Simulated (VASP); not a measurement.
Output of a VASP run:

**OSZICAR**
```
...
DAV:   6    -0.250072405188E+02    0.15609E+01   -0.52341E+00   994   0.115E+01    0.396E+01
DAV:   7    -0.249227356564E+02    0.84505E-01   -0.15629E+00  1120   0.790E+00    0.325E+00
DAV:   8    -0.248736786965E+02    0.49057E-01   -0.21680E-01  1008   0.309E+00    0.192E+00
DAV:   9    -0.248699046924E+02    0.37740E-02   -0.36163E-02  1141   0.118E+00    0.755E-01
DAV:  10    -0.248699720596E+02   -0.67367E-04   -0.28960E-03  1162   0.334E-01    0.286E-01
DAV:  11    -0.248700449033E+02   -0.72844E-04   -0.55058E-04  1099   0.146E-01    0.465E-01
DAV:  12    -0.248699677403E+02    0.77163E-04   -0.30750E-04  1085   0.104E-01    0.502E-02
DAV:  13    -0.248699688529E+02   -0.11126E-05   -0.15506E-05  1175   0.285E-02    0.361E-03
DAV:  14    -0.248699688498E+02    0.31159E-08   -0.39250E-07   826   0.465E-03
   1 F= -.24869969E+02 E0= -.24869969E+02  d E =-.248700E+02
       N       E                     dE             d eps       ncg     rms          rms(c)
DAV:   1    -0.248737150563E+02   -0.37462E-02   -0.10462E-01   896   0.241E+00    0.942E-01
DAV:   2    -0.248713153753E+02    0.23997E-02   -0.85433E-03  1092   0.560E-01    0.191E-01
DAV:   3    -0.248707383155E+02    0.57706E-03   -0.10167E-03  1043   0.225E-01    0.995E-02
DAV:   4    -0.248705872596E+02    0.15106E-03   -0.34288E-04  1165   0.138E-01    0.120E-01
DAV:   5    -0.248705834757E+02    0.37839E-05   -0.10156E-05  1093   0.240E-02    0.100E-01
DAV:   6    -0.248705771284E+02    0.63473E-05   -0.13019E-05  1092   0.224E-02    0.244E-02
DAV:   7    -0.248705770353E+02    0.93054E-07   -0.54142E-07   616   0.535E-03
   2 F= -.24870577E+02 E0= -.24870577E+02  d E =-.608186E-03
       N       E                     dE             d eps       ncg     rms          rms(c)
DAV:   1    -0.248706001110E+02   -0.22983E-04   -0.61742E-04   903   0.186E-01    0.746E-02
DAV:   2    -0.248705860885E+02    0.14023E-04   -0.51644E-05  1129   0.436E-02    0.148E-02
DAV:   3    -0.248705826483E+02    0.34402E-05   -0.60662E-06  1085   0.174E-02    0.789E-03
DAV:   4    -0.248705817234E+02    0.92493E-06   -0.18627E-06   805   0.107E-02
   3 F= -.24870582E+02 E0= -.24870582E+02  d E =-.612874E-03
       N       E                     dE             d eps       ncg     rms          rms(c)
DAV:   1    -0.248711537563E+02   -0.57111E-03   -0.60471E-02   840   0.171E+00    0.206E-01
DAV:   2    -0.248709539970E+02    0.19976E-03   -0.38391E-03  1188   0.376E-01    0.180E-01
DAV:   3    -0.248709019273E+02    0.52070E-04   -0.15255E-04  1050   0.819E-02    0.134E-01
DAV:   4    -0.248708633667E+02    0.38561E-04   -0.54304E-05  1120   0.452E-02    0.400E-02
DAV:   5    -0.248708605606E+02    0.28061E-05   -0.83005E-06  1172   0.185E-02    0.117E-02
DAV:   6    -0.248708604737E+02    0.86934E-07   -0.65264E-07   546   0.516E-03
   4 F= -.24870860E+02 E0= -.24870860E+02  d E =-.278750E-03
       N       E                     dE             d eps       ncg     rms          rms(c)
DAV:   1    -0.248709039098E+02   -0.43349E-04   -0.32388E-03   854   0.395E-01    0.477E-02
DAV:   2    -0.248708935862E+02    0.10324E-04   -0.20044E-04  1173   0.862E-02    0.408E-02
DAV:   3    -0.248708907424E+02    0.28438E-05   -0.77552E-06  1057   0.185E-02    0.303E-02
DAV:   4    -0.248708886665E+02    0.20759E-05   -0.29337E-06   959   0.105E-02    0.872E-03
DAV:   5    -0.248708885267E+02    0.13979E-06   -0.35834E-07   483   0.417E-03
   5 F= -.24870889E+02 E0= -.24870889E+02  d E =-.306803E-03
```

File OUTCAR:
```
------------------------ aborting loop because EDIFF is reached ----------------------------------------
  FORCE on cell =-STRESS in cart. coord.  units (eV):
  Direction    XX          YY          ZZ          XY          YZ          ZX
  --------------------------------------------------------------------------------------
  Total        0.0088260      0.0088260     -0.0586558      0.0000000      0.0000000      0.0000000
  in kB        0.2263172      0.2263172     -1.5040543      0.0000000      0.0000000      0.0000000
  external PRESSURE =      -0.3504733 kB  Pullay stress =       0.0000000 kB
  volume of cell :       62.48
      direct lattice vectors                 reciprocal lattice vectors
     3.556498724 -0.000000000  0.000000000     0.281175414  0.162336702  0.000000000
    -1.778249362  3.080018224  0.000000000     0.000000000  0.324673404  0.000000000
     0.000000000 -0.000000000  5.704030319    -0.000000000 -0.000000000  0.175314636
  FREE ENERGIE OF THE ION-ELECTRON SYSTEM (eV)
  ---------------------------------------------------
  free  energy   TOTEN  =       -24.8708885267 eV

  energy  without entropy=      -24.8708885267  energy(sigma->0) =      -24.87088853

 reached required accuracy - stopping structural energy minimisation
```
(Selected blocks of OUTCAR.)

File POSCAR:
```
HfS2
1
    3.5691301873    -0.0000000000     0.0000000000
   -1.7845650936     3.0909573917    -0.0000000000
    0.0000000000    -0.0000000000     5.6932746853
Hf S
1 2
Direct
  0.0000000000   0.0000000000   0.0000000000
  0.6666670000   0.3333330000   0.7481045357
  0.3333330000   0.6666670000   0.2518954643
```

Write an INCAR and KPOINTS that could have produced this output.

One answer among several that fit: the input of the run itself, LDA (Ceperley-Alder, Perdew-Zunger), plane waves, VASP's LDA PAW potentials (set 64).

INCAR:
```
NSW=60   ! most ionic steps
EDIFFG=-0.02   ! ionic stop
LCHARG=.FALSE.
ENCUT=400   ! plane-wave cut-off (eV)
ISMEAR=0   ! Gaussian
ALGO=Normal
EDIFF=1E-6
SIGMA=0.05   ! width (eV)
ISIF=3   ! ions, shape and volume
IBRION=2   ! conjugate gradients
LASPH=.TRUE.   ! aspherical one-centre terms
NELM=100
LREAL=.FALSE.   ! projection in real space or not
PREC=Accurate
LMAXMIX=6   ! l cut-off of mixed one-centre charges
SYSTEM=HfS2
LWAVE=.FALSE.
```

File KPOINTS:
```
Automatic mesh
0
Gamma
7 7 4
0 0 0
```

POTCAR, in this order: Hf_pv S (LDA.64 set). Program: vasp_std.

The structure comes from a computed database's HfS2 entry (P-3m1); how it stands against other phases isn't given here. This run relaxes it. Symmetry was kept, so distortions that lower it aren't found. The start is the result of an earlier pass.
